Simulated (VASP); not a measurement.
Input:

```
CELL_PARAMETERS angstrom
     -2.09500     2.09500     2.07940
      2.09500    -2.09500     2.07940
      2.06380     2.06380    -2.07940
ATOMIC_POSITIONS crystal
  Na 0.00000 0.00000 0.00000
```

Level of theory: PBE GGA, VASP's PBE PAW potentials (set 64) (plane waves; VASP). Run with 480 eV cut-off, 12×12×12 Γ-centred mesh, first-order Methfessel-Paxton smearing of 0.10 eV, potentials Na_pv.

Q: Predict the energy per atom (σ→0), band gap (on the k-mesh) with the smallest direct gap where there is one.

A: 
The band gap (on the k-mesh) is none (metal, semimetal or under 0.01 eV) and the energy per atom (σ→0) comes out as -1.307 eV/atom.

The compound is Na in the bcc structure. This cell was strained or had an atom moved on purpose.
